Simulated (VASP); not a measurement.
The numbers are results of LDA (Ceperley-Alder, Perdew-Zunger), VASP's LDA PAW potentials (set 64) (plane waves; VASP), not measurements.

Input for VASP

POSCAR:
```
Ni
1
    2.4157802318    -0.0000000000     0.0000000000
   -1.2078901159     2.0921275222     0.0000000000
   -0.0000000000     0.0000000000     3.9696963140
Ni
2
Direct
  0.3333330000   0.6666670000   0.2500000000
  0.6666670000   0.3333330000   0.7500000000
```

**INCAR**
```
! general
SYSTEM  = Ni
PREC    = Accurate
ENCUT   = 400
LREAL   = .False.
LASPH   = .True.

! electronic loop
EDIFF   = 1E-6
NELM    = 100
ALGO    = Normal
LMAXMIX = 4

! smearing
ISMEAR  = 1
SIGMA   = 0.1

! spin
ISPIN   = 2

! ions
IBRION  = 2
NSW     = 60
ISIF    = 3
EDIFFG  = -0.01

! output
LWAVE   = .False.
LCHARG  = .False.
LORBIT  = 10
```

KPOINTS:
```
Automatic mesh
0
Gamma
16 16 8
0 0 0
```

POTCAR, in this order: Ni (LDA.64 set). Program: vasp_std. The INCAR's line for the spin-polarised start is left out here.

The resulting files:

### OSZICAR
```
       N       E                     dE             d eps       ncg     rms          rms(c)
DAV:   1     0.735009713579E+02    0.73501E+02   -0.80451E+03  9360   0.161E+03
DAV:   2    -0.133680479007E+02   -0.86869E+02   -0.82936E+02  9035   0.258E+02
DAV:   3    -0.153017128391E+02   -0.19337E+01   -0.18989E+01 10729   0.535E+01
DAV:   4    -0.153236805632E+02   -0.21968E-01   -0.21964E-01 12506   0.455E+00
DAV:   5    -0.153239992230E+02   -0.31866E-03   -0.31866E-03 10949   0.467E-01    0.156E+01
DAV:   6    -0.137205748316E+02    0.16034E+01   -0.13392E+01  9497   0.814E+01    0.792E+00
DAV:   7    -0.131603982080E+02    0.56018E+00   -0.23609E+00  9714   0.322E+01    0.306E+00
DAV:   8    -0.131181943819E+02    0.42204E-01   -0.18106E-02 14472   0.238E+00    0.134E+00
DAV:   9    -0.131135018381E+02    0.46925E-02   -0.76778E-04 13289   0.341E-01    0.387E-01
DAV:  10    -0.131122477433E+02    0.12541E-02   -0.13687E-04 14078   0.193E-01    0.462E-02
DAV:  11    -0.131122184368E+02    0.29306E-04   -0.22135E-05 13395   0.631E-02    0.246E-02
DAV:  12    -0.131122216823E+02   -0.32455E-05   -0.16468E-06  7681   0.198E-02    0.946E-03
DAV:  13    -0.131122210677E+02    0.61456E-06   -0.70388E-07  5214   0.126E-02
   1 F= -.13112221E+02 E0= -.13112263E+02  d E =-.131122E+02  mag=     1.1274
       N       E                     dE             d eps       ncg     rms          rms(c)
DAV:   1    -0.131151567738E+02   -0.29351E-02   -0.37091E-02  9882   0.313E+00    0.440E-01
DAV:   2    -0.131131246423E+02    0.20321E-02   -0.13256E-02 10379   0.253E+00    0.213E-01
DAV:   3    -0.131124031011E+02    0.72154E-03   -0.22917E-03  9959   0.104E+00    0.817E-02
DAV:   4    -0.131122997570E+02    0.10334E-03   -0.66546E-05 11559   0.941E-02    0.385E-02
DAV:   5    -0.131122913424E+02    0.84146E-05   -0.69821E-06 11284   0.374E-02    0.116E-02
DAV:   6    -0.131122901791E+02    0.11633E-05   -0.17402E-06  5501   0.234E-02    0.441E-03
DAV:   7    -0.131122900813E+02    0.97825E-07   -0.53294E-07  4766   0.102E-02
   2 F= -.13112290E+02 E0= -.13112333E+02  d E =-.690136E-04  mag=     1.1280
       N       E                     dE             d eps       ncg     rms          rms(c)
DAV:   1    -0.131125782640E+02   -0.28808E-03   -0.35325E-03  9847   0.968E-01    0.135E-01
DAV:   2    -0.131123815997E+02    0.19666E-03   -0.12418E-03 10372   0.772E-01    0.646E-02
DAV:   3    -0.131123167833E+02    0.64816E-04   -0.20993E-04  9952   0.314E-01    0.255E-02
DAV:   4    -0.131123068732E+02    0.99102E-05   -0.62140E-06 10829   0.296E-02    0.116E-02
DAV:   5    -0.131123058017E+02    0.10714E-05   -0.63723E-07  4963   0.121E-02    0.338E-03
DAV:   6    -0.131123056519E+02    0.14980E-06   -0.26388E-07  4640   0.721E-03
   3 F= -.13112306E+02 E0= -.13112348E+02  d E =-.845842E-04  mag=     1.1278
       N       E                     dE             d eps       ncg     rms          rms(c)
DAV:   1    -0.131130101957E+02   -0.70439E-03   -0.11823E-02 10190   0.145E+00    0.206E-01
DAV:   2    -0.131125137931E+02    0.49640E-03   -0.23183E-03 10638   0.106E+00    0.983E-02
DAV:   3    -0.131123688191E+02    0.14497E-03   -0.44390E-04 10050   0.450E-01    0.449E-02
DAV:   4    -0.131123336894E+02    0.35130E-04   -0.31008E-05 12117   0.689E-02    0.180E-02
DAV:   5    -0.131123323720E+02    0.13174E-05   -0.25198E-06  8138   0.246E-02    0.611E-03
DAV:   6    -0.131123319651E+02    0.40694E-06   -0.72124E-07  4627   0.130E-02
   4 F= -.13112332E+02 E0= -.13112374E+02  d E =-.263131E-04  mag=     1.1287
```

File OUTCAR:
```
------------------------ aborting loop because EDIFF is reached ----------------------------------------
  FORCE on cell =-STRESS in cart. coord.  units (eV):
  Direction    XX          YY          ZZ          XY          YZ          ZX
  --------------------------------------------------------------------------------------
  Total       -0.0029799     -0.0029799     -0.0132899      0.0000000      0.0000000     -0.0000000
  in kB       -0.2381336     -0.2381338     -1.0620556      0.0000000      0.0000000     -0.0000000
  external PRESSURE =      -0.5127743 kB  Pullay stress =       0.0000000 kB
  volume of cell :       20.05
      direct lattice vectors                 reciprocal lattice vectors
     2.412456060  0.000000000 -0.000000000     0.414515322  0.239320479  0.000000000
    -1.206228030  2.089248703  0.000000000    -0.000000000  0.478640958 -0.000000000
    -0.000000000  0.000000000  3.977735354     0.000000000 -0.000000000  0.251399329
 POSITION                                       TOTAL-FORCE (eV/Angst)
 -----------------------------------------------------------------------------------
     -0.00000      1.39283      0.99443        -0.000000      0.000000      0.000000
      1.20623      0.69642      2.98330         0.000000     -0.000000      0.000000
 -----------------------------------------------------------------------------------
    total drift:                               -0.000004      0.000003     -0.000029
  FREE ENERGIE OF THE ION-ELECTRON SYSTEM (eV)
  ---------------------------------------------------
  free  energy   TOTEN  =       -13.1123319651 eV

  energy  without entropy=      -13.1124574205  energy(sigma->0) =      -13.11237378

 total charge

# of ion       s       p       d       tot
------------------------------------------
    1        0.534   0.571   8.371   9.476
    2        0.534   0.571   8.371   9.476
--------------------------------------------------
tot          1.069   1.141  16.742  18.952

 magnetization (x)

# of ion       s       p       d       tot
------------------------------------------
    1       -0.004  -0.019   0.588   0.565
    2       -0.004  -0.019   0.588   0.565
--------------------------------------------------
tot         -0.008  -0.039   1.176   1.129

 reached required accuracy - stopping structural energy minimisation
```
(Selected blocks of OUTCAR.)

File CONTCAR:
```
Ni
   1.00000000000000
     2.4124560597969449    0.0000000000000000   -0.0000000000000000
    -1.2062280298984724    2.0892487028520041    0.0000000000000000
    -0.0000000000000000    0.0000000000000000    3.9777353541272706
  Ni
     2
Direct
     0.3333330000000032    0.6666669999999968    0.2500000000000000
     0.6666669999999968    0.3333330000000032    0.7500000000000000
```

The run has a spin-polarised start.

The structure comes from a computed database's Ni entry (P6_3/mmc); how it stands against other phases isn't given here. This run relaxes it. Symmetry was kept, so distortions that lower it aren't found. The start is the result of an earlier pass.
